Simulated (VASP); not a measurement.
All values below come from PBEsol GGA, VASP's PBE PAW potentials (set 64) (plane waves; VASP).

Input for VASP

### KPOINTS
```
K-points
0
gamma
  4 4 5
0 0 0
```

### INCAR
```
SYSTEM = PrAl3
PREC = Accurate
ENCUT = 300
EDIFF = 1E-6
NELM = 100
ALGO = Normal
LREAL = .FALSE.
LASPH = .TRUE.
ISMEAR = -1
SIGMA = 0.1
GGA = PS
LMAXMIX = 6
LWAVE = .FALSE.
LCHARG = .FALSE.
ISIF = 2
ISPIN = 2
LORBIT = 11
```

### POSCAR
```
PrAl3
1
    6.5669100000     0.0000000000     0.0000000000
   -3.2834550000     5.6871110000     0.0000000000
    0.0000000000     0.0000000000     4.6048200000
Pr Al
2 6
Direct
  0.6666670000   0.3333330000   0.7500000000
  0.3333330000   0.6666670000   0.2500000000
  0.1380650000   0.2761300000   0.7500000000
  0.8619350000   0.7238700000   0.2500000000
  0.8619350000   0.1380650000   0.2500000000
  0.1380650000   0.8619350000   0.7500000000
  0.7238700000   0.8619350000   0.7500000000
  0.2761300000   0.1380650000   0.2500000000
```

POTCAR, in this order: Pr Al (PBE.64 set). Program: vasp_std. The INCAR's line for the spin-polarised start is left out here.

Output of the run:

### OUTCAR
```
 ion  position               nearest neighbor table
   1  0.667  0.333  0.750-   5 3.20   5 3.20   8 3.20   8 3.20   4 3.20   4 3.20   3 3.30   7 3.30
                             6 3.30   6 3.30   3 3.30   7 3.30
   2  0.333  0.667  0.250-   6 3.20   6 3.20   7 3.20   7 3.20   3 3.20   3 3.20   4 3.30   8 3.30
                             5 3.30   5 3.30   4 3.30   8 3.30
   3  0.138  0.276  0.750-   6 2.72   7 2.72   5 2.79   5 2.79   8 2.79   8 2.79   2 3.20   2 3.20
                             1 3.30   1 3.30
   4  0.862  0.724  0.250-   5 2.72   8 2.72   6 2.79   6 2.79   7 2.79   7 2.79   1 3.20   1 3.20
                             2 3.30   2 3.30
   5  0.862  0.138  0.250-   8 2.72   4 2.72   3 2.79   3 2.79   7 2.79   7 2.79   1 3.20   1 3.20
                             2 3.30   2 3.30
   6  0.138  0.862  0.750-   7 2.72   3 2.72   4 2.79   4 2.79   8 2.79   8 2.79   2 3.20   2 3.20
                             1 3.30   1 3.30
   7  0.724  0.862  0.750-   6 2.72   3 2.72   4 2.79   4 2.79   5 2.79   5 2.79   2 3.20   2 3.20
                             1 3.30   1 3.30
   8  0.276  0.138  0.250-   5 2.72   4 2.72   3 2.79   3 2.79   6 2.79   6 2.79   1 3.20   1 3.20
                             2 3.30   2 3.30
  LATTYP: Found a hexagonal cell.
 ALAT       =     6.5669100000
 C/A-ratio  =     0.7012156402
 Subroutine PRICEL returns:
 Original cell was already a primitive cell.
 Subroutine GETGRP returns: Found 24 space group operations
The static configuration has the point symmetry D_3d.
 The point group associated with its full space group is D_6h.
...
```

File OSZICAR:
```
...
DAV:  12    -0.403694731645E+02   -0.69130E-01   -0.10734E+00  2544   0.569E+00    0.173E+01
DAV:  13    -0.388746167830E+02    0.14949E+01   -0.79077E+00  2334   0.155E+01    0.165E+01
DAV:  14    -0.389975614656E+02   -0.12294E+00   -0.80996E-01  2680   0.423E+00    0.171E+01
DAV:  15    -0.394954053416E+02   -0.49784E+00   -0.10228E+00  2286   0.683E+00    0.122E+01
DAV:  16    -0.395108442658E+02   -0.15439E-01   -0.12050E-01  2536   0.143E+00    0.113E+01
DAV:  17    -0.395284127115E+02   -0.17568E-01   -0.41982E-02  2518   0.861E-01    0.110E+01
DAV:  18    -0.395774075356E+02   -0.48995E-01   -0.14185E-01  2560   0.183E+00    0.942E+00
DAV:  19    -0.396639506057E+02   -0.86543E-01   -0.13308E-01  2504   0.189E+00    0.847E+00
DAV:  20    -0.396728996049E+02   -0.89490E-02   -0.12101E-01  2616   0.136E+00    0.728E+00
DAV:  21    -0.396703796860E+02    0.25199E-02   -0.10495E-01  2432   0.122E+00    0.606E+00
DAV:  22    -0.396527723447E+02    0.17607E-01   -0.12614E-01  2672   0.171E+00    0.427E+00
DAV:  23    -0.396711971758E+02   -0.18425E-01   -0.55946E-02  2403   0.881E-01    0.400E+00
DAV:  24    -0.396752552524E+02   -0.40581E-02   -0.38822E-02  2656   0.473E-01    0.381E+00
DAV:  25    -0.396801293918E+02   -0.48741E-02   -0.37081E-02  2632   0.428E-01    0.329E+00
DAV:  26    -0.396835462227E+02   -0.34168E-02   -0.27818E-02  2496   0.339E-01    0.331E+00
DAV:  27    -0.396854394911E+02   -0.18933E-02   -0.20972E-02  2448   0.212E-01    0.330E+00
DAV:  28    -0.396854190104E+02    0.20481E-04   -0.17114E-02  2576   0.309E-01    0.317E+00
DAV:  29    -0.396869929422E+02   -0.15739E-02   -0.13726E-02  2624   0.227E-01    0.296E+00
DAV:  30    -0.396879279575E+02   -0.93502E-03   -0.10854E-02  2520   0.180E-01    0.284E+00
DAV:  31    -0.396892244512E+02   -0.12965E-02   -0.90572E-03  2688   0.122E-01    0.273E+00
DAV:  32    -0.396904051349E+02   -0.11807E-02   -0.79802E-03  2435   0.129E-01    0.269E+00
DAV:  33    -0.396911252549E+02   -0.72012E-03   -0.68052E-03  2280   0.982E-02    0.271E+00
DAV:  34    -0.396914296642E+02   -0.30441E-03   -0.58114E-03  1915   0.868E-02    0.269E+00
DAV:  35    -0.396918908801E+02   -0.46122E-03   -0.51740E-03  1744   0.719E-02    0.269E+00
DAV:  36    -0.396922719984E+02   -0.38112E-03   -0.45570E-03  1520   0.669E-02    0.269E+00
DAV:  37    -0.396927439976E+02   -0.47200E-03   -0.42772E-03  1608   0.610E-02    0.269E+00
DAV:  38    -0.396930538157E+02   -0.30982E-03   -0.38116E-03  1504   0.608E-02    0.269E+00
DAV:  39    -0.396932667466E+02   -0.21293E-03   -0.37150E-03  1504   0.554E-02    0.270E+00
DAV:  40    -0.396938224442E+02   -0.55570E-03   -0.34703E-03  1640   0.628E-02    0.266E+00
DAV:  41    -0.396948750062E+02   -0.10526E-02   -0.34275E-03  2520   0.889E-02    0.250E+00
DAV:  42    -0.396978678203E+02   -0.29928E-02   -0.55067E-03  2432   0.266E-01    0.202E+00
DAV:  43    -0.396993974321E+02   -0.15296E-02   -0.39340E-03  2768   0.167E-01    0.174E+00
DAV:  44    -0.397000989177E+02   -0.70149E-03   -0.28453E-03  2664   0.110E-01    0.162E+00
DAV:  45    -0.397007423255E+02   -0.64341E-03   -0.23642E-03  2640   0.940E-02    0.150E+00
DAV:  46    -0.397036160107E+02   -0.28737E-02   -0.56549E-03  2472   0.279E-01    0.772E-01
DAV:  47    -0.397046513695E+02   -0.10354E-02   -0.36714E-03  2680   0.170E-01    0.506E-01
DAV:  48    -0.397048880437E+02   -0.23667E-03   -0.23698E-03  2480   0.975E-02    0.439E-01
DAV:  49    -0.397053259463E+02   -0.43790E-03   -0.20083E-03  2480   0.991E-02    0.291E-01
DAV:  50    -0.397057388201E+02   -0.41287E-03   -0.18002E-03  2520   0.986E-02    0.173E-01
DAV:  51    -0.397057009849E+02    0.37835E-04   -0.13404E-03  2480   0.828E-02    0.203E-01
DAV:  52    -0.397056589180E+02    0.42067E-04   -0.92376E-04  1856   0.440E-02    0.200E-01
DAV:  53    -0.397057852598E+02   -0.12634E-03   -0.73165E-04  2048   0.500E-02    0.186E-01
DAV:  54    -0.397058337098E+02   -0.48450E-04   -0.62443E-04  1936   0.365E-02    0.182E-01
DAV:  55    -0.397060269589E+02   -0.19325E-03   -0.54572E-04  1720   0.404E-02    0.173E-01
DAV:  56    -0.397061706209E+02   -0.14366E-03   -0.52132E-04  1840   0.354E-02    0.170E-01
DAV:  57    -0.397061332944E+02    0.37327E-04   -0.45189E-04  1440   0.287E-02    0.171E-01
DAV:  58    -0.397062048275E+02   -0.71533E-04   -0.36250E-04  1304   0.197E-02    0.169E-01
DAV:  59    -0.397062178939E+02   -0.13066E-04   -0.32670E-04  1248   0.199E-02    0.170E-01
DAV:  60    -0.397063022647E+02   -0.84371E-04   -0.35090E-04  1456   0.178E-02    0.165E-01
DAV:  61    -0.397064466042E+02   -0.14434E-03   -0.32618E-04  1632   0.278E-02    0.157E-01
DAV:  62    -0.397063866266E+02    0.59978E-04   -0.27241E-04  1304   0.226E-02    0.162E-01
DAV:  63    -0.397064617125E+02   -0.75086E-04   -0.25399E-04  1184   0.163E-02    0.159E-01
DAV:  64    -0.397064850590E+02   -0.23346E-04   -0.23793E-04  1176   0.143E-02    0.160E-01
DAV:  65    -0.397065036614E+02   -0.18602E-04   -0.21920E-04  1152   0.110E-02    0.160E-01
DAV:  66    -0.397065991787E+02   -0.95517E-04   -0.21789E-04  1360   0.161E-02    0.156E-01
DAV:  67    -0.397066690749E+02   -0.69896E-04   -0.21248E-04  1544   0.199E-02    0.149E-01
DAV:  68    -0.397066849007E+02   -0.15826E-04   -0.19902E-04  1192   0.163E-02    0.149E-01
DAV:  69    -0.397066902839E+02   -0.53832E-05   -0.18052E-04  1112   0.133E-02    0.150E-01
DAV:  70    -0.397066805867E+02    0.96972E-05   -0.16330E-04  1104   0.115E-02    0.151E-01
DAV:  71    -0.397072503865E+02   -0.56980E-03   -0.49950E-04  2440   0.896E-02    0.107E-01
DAV:  72    -0.397073989015E+02   -0.14852E-03   -0.27507E-04  2360   0.521E-02    0.985E-02
DAV:  73    -0.397076964568E+02   -0.29756E-03   -0.37915E-04  2568   0.744E-02    0.661E-02
DAV:  74    -0.397078053025E+02   -0.10885E-03   -0.27770E-04  2248   0.389E-02    0.599E-02
DAV:  75    -0.397079263034E+02   -0.12100E-03   -0.37247E-04  2576   0.552E-02    0.465E-02
DAV:  76    -0.397080165267E+02   -0.90223E-04   -0.37158E-04  2384   0.501E-02    0.368E-02
DAV:  77    -0.397080536076E+02   -0.37081E-04   -0.24102E-04  1648   0.270E-02    0.336E-02
DAV:  78    -0.397080724723E+02   -0.18865E-04   -0.16040E-04  1536   0.225E-02    0.323E-02
DAV:  79    -0.397080959850E+02   -0.23513E-04   -0.12323E-04  1440   0.219E-02    0.292E-02
DAV:  80    -0.397081186945E+02   -0.22709E-04   -0.10931E-04  1560   0.217E-02    0.278E-02
DAV:  81    -0.397081291503E+02   -0.10456E-04   -0.90020E-05  1360   0.201E-02    0.286E-02
DAV:  82    -0.397081393243E+02   -0.10174E-04   -0.80618E-05  1296   0.159E-02    0.280E-02
DAV:  83    -0.397081470019E+02   -0.76776E-05   -0.71636E-05  1296   0.159E-02    0.263E-02
DAV:  84    -0.397081536418E+02   -0.66400E-05   -0.64439E-05  1200   0.122E-02    0.269E-02
DAV:  85    -0.397081591033E+02   -0.54614E-05   -0.59947E-05  1144   0.116E-02    0.282E-02
DAV:  86    -0.397081641671E+02   -0.50638E-05   -0.54628E-05  1112   0.911E-03    0.280E-02
DAV:  87    -0.397081698936E+02   -0.57265E-05   -0.53150E-05  1080   0.953E-03    0.272E-02
DAV:  88    -0.397081752711E+02   -0.53775E-05   -0.49181E-05  1073   0.804E-03    0.272E-02
DAV:  89    -0.397081796329E+02   -0.43618E-05   -0.45699E-05  1073   0.766E-03    0.286E-02
DAV:  90    -0.397081841187E+02   -0.44858E-05   -0.44423E-05  1065   0.638E-03    0.288E-02
DAV:  91    -0.397081872460E+02   -0.31273E-05   -0.42210E-05  1041   0.691E-03    0.306E-02
DAV:  92    -0.397081922746E+02   -0.50286E-05   -0.42015E-05  1185   0.113E-02    0.234E-02
DAV:  93    -0.397081989805E+02   -0.67059E-05   -0.42376E-05  1329   0.138E-02    0.184E-02
DAV:  94    -0.397082058461E+02   -0.68656E-05   -0.39925E-05  1377   0.132E-02    0.151E-02
DAV:  95    -0.397082099957E+02   -0.41496E-05   -0.41608E-05  1408   0.183E-02    0.120E-02
DAV:  96    -0.397082126887E+02   -0.26930E-05   -0.41857E-05  1464   0.181E-02    0.981E-03
DAV:  97    -0.397082164077E+02   -0.37190E-05   -0.41124E-05  1329   0.190E-02    0.107E-02
DAV:  98    -0.397082196859E+02   -0.32782E-05   -0.40621E-05  1273   0.175E-02    0.126E-02
DAV:  99    -0.397082236045E+02   -0.39186E-05   -0.39418E-05  1337   0.167E-02    0.133E-02
DAV: 100    -0.397082278637E+02   -0.42592E-05   -0.36858E-05  1177   0.136E-02
   1 F= -.39708228E+02 E0= -.39433914E+02  d E =-.548628E+00  mag=     4.3059
```

File OUTCAR:
```
------------------------ aborting loop EDIFF was not reached (unconverged)  ----------------------------
  FORCE on cell =-STRESS in cart. coord.  units (eV):
  Direction    XX          YY          ZZ          XY          YZ          ZX
  --------------------------------------------------------------------------------------
  Total       -3.1816524     -3.1816525     -4.4948054     -0.0000000     -0.0000000      0.0000000
  in kB      -29.6413437    -29.6413449    -41.8751182     -0.0000000     -0.0000000      0.0000000
  external PRESSURE =     -33.7192689 kB  Pullay stress =       0.0000000 kB
  volume of cell :      171.98
      direct lattice vectors                 reciprocal lattice vectors
     6.566910000  0.000000000  0.000000000     0.152278621  0.087918101  0.000000000
    -3.283455000  5.687111000  0.000000000     0.000000000  0.175836202  0.000000000
     0.000000000  0.000000000  4.604820000     0.000000000  0.000000000  0.217163755
 POSITION                                       TOTAL-FORCE (eV/Angst)
 -----------------------------------------------------------------------------------
      3.28346      1.89570      3.45362         0.000000      0.000000      0.000000
     -0.00000      3.79141      1.15121         0.000000      0.000000      0.000000
     -0.00000      1.57038      3.45362         0.000000      0.575708      0.000000
      3.28346      4.11673      1.15121         0.000000     -0.575708     -0.000000
      5.20692      0.78519      1.15121        -0.498578      0.287854      0.000000
     -1.92346      4.90192      3.45362         0.498578     -0.287854     -0.000000
      1.92346      4.90192      3.45362        -0.498578     -0.287854      0.000000
      1.35999      0.78519      1.15121         0.498578      0.287854     -0.000000
 -----------------------------------------------------------------------------------
    total drift:                               -0.001258      0.000726      0.000020
  FREE ENERGIE OF THE ION-ELECTRON SYSTEM (eV)
  ---------------------------------------------------
  free  energy   TOTEN  =       -39.7082278637 eV

  energy  without entropy=      -39.1596002282  energy(sigma->0) =      -39.43391405

 total charge

# of ion       s       p       d       f       tot
--------------------------------------------------
    1        1.930   5.330   0.598   2.066   9.923
    2        1.930   5.330   0.598   2.066   9.923
    3        0.435   0.371   0.000   0.000   0.806
    4        0.435   0.371   0.000   0.000   0.806
    5        0.435   0.371   0.000   0.000   0.806
    6        0.435   0.371   0.000   0.000   0.806
    7        0.435   0.371   0.000   0.000   0.806
    8        0.435   0.371   0.000   0.000   0.806
--------------------------------------------------
tot          6.471  12.886   1.195   4.131  24.684

 magnetization (x)

# of ion       s       p       d       f       tot
--------------------------------------------------
    1       -0.015  -0.040   0.031   1.941   1.918
    2       -0.015  -0.040   0.031   1.941   1.918
    3       -0.002  -0.000   0.000   0.000  -0.003
    4       -0.002  -0.000   0.000   0.000  -0.003
    5       -0.002  -0.000   0.000   0.000  -0.003
    6       -0.002  -0.000   0.000   0.000  -0.003
    7       -0.002  -0.000   0.000   0.000  -0.003
    8       -0.002  -0.000   0.000   0.000  -0.003
--------------------------------------------------
tot         -0.044  -0.081   0.062   3.882   3.819
```
(Selected blocks of OUTCAR.)

### stdout
```
...
 -----------------------------------------------------------------------------
|                                                                             |
|           W    W    AA    RRRRR   N    N  II  N    N   GGGG   !!!           |
|           W    W   A  A   R    R  NN   N  II  NN   N  G    G  !!!           |
|           W    W  A    A  R    R  N N  N  II  N N  N  G       !!!           |
|           W WW W  AAAAAA  RRRRR   N  N N  II  N  N N  G  GGG   !            |
|           WW  WW  A    A  R   R   N   NN  II  N   NN  G    G                |
|           W    W  A    A  R    R  N    N  II  N    N   GGGG   !!!           |
|                                                                             |
|     The electronic self-consistency was not achieved in the given           |
|     number of steps (NELM). The forces and other quantities evaluated       |
|     might not be reliable so examine the results carefully. If you find     |
|     spurious results, we suggest increasing NELM, if you were close to      |
|     convergence or switching to a different ALGO or adjusting the           |
|     density mixing parameters otherwise.                                    |
|                                                                             |
 -----------------------------------------------------------------------------

 -----------------------------------------------------------------------------
|                                                                             |
|           W    W    AA    RRRRR   N    N  II  N    N   GGGG   !!!           |
|           W    W   A  A   R    R  NN   N  II  NN   N  G    G  !!!           |
|           W    W  A    A  R    R  N N  N  II  N N  N  G       !!!           |
|           W WW W  AAAAAA  RRRRR   N  N N  II  N  N N  G  GGG   !            |
|           WW  WW  A    A  R   R   N   NN  II  N   NN  G    G                |
|           W    W  A    A  R    R  N    N  II  N    N   GGGG   !!!           |
|                                                                             |
|     Your highest band is occupied at some k-points! Unless you are          |
|     performing a calculation for an insulator or semiconductor, without     |
|     unoccupied bands, you have included TOO FEW BANDS!! Please increase     |
|     the parameter NBANDS in file INCAR to ensure that the highest band      |
|     is unoccupied at all k-points. It is always recommended to include      |
|     a few unoccupied bands to accelerate the convergence of                 |
|     molecular-dynamics runs (even for insulators or semiconductors),        |
|     since the presence of unoccupied bands improves wavefunction            |
|     prediction and helps to suppress 'band-crossings'.                      |
|                                                                             |
 -----------------------------------------------------------------------------

   1 F= -.39708228E+02 E0= -.39433914E+02  d E =-.548628E+00  mag=     4.3059
```

Convergence was not reached.

At this cut-off the stress carries a Pulay error, which pulls relaxed volumes low. The run has a spin-polarised start.

The structure comes from a computed database's PrAl3 entry (P6_3/mmc); how it stands against other phases isn't given here. The cell was not relaxed at this level. VASP warned that the highest band is occupied, so more bands are needed.
